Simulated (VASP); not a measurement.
OSZICAR of a VASP run on C3Sb2:

### OSZICAR
```
       N       E                     dE             d eps       ncg     rms          rms(c)
DAV:   1    -0.715093071459E+02   -0.71509E+02   -0.80372E-05  1172   0.359E-02    0.120E-02
DAV:   2    -0.715094293338E+02   -0.12219E-03   -0.87685E-04  1168   0.105E-01    0.325E-02
DAV:   3    -0.715092848716E+02    0.14446E-03   -0.44811E-04  1256   0.780E-02    0.196E-03
DAV:   4    -0.715092857615E+02   -0.88991E-06   -0.52837E-06   932   0.947E-03
   1 F= -.73709704E+02 E0= -.73709451E+02  d E =-.757442E-03
```

Q: Which electronic solver shows in the log?

A: It is blocked Davidson (ALGO = Normal, or the opening steps of other solvers). The INCAR had ALGO = Normal.

Q: Can the final energy be trusted as converged?

A: The run converged. It stopped with EDIFF = 1E-6, NELM = 100 (PBE GGA with D3 dispersion (Becke-Johnson damping), plane waves, VASP's PBE PAW potentials (set 64)). This holds for the electrons only: it is a single-point run at fixed geometry, and forces of up to 0.1 eV/Å remain on the atoms.

The cell is no C3Sb2 compound but a graphene layer on a thin antimony slab, strained to share one in-plane lattice, with vacuum above and below.
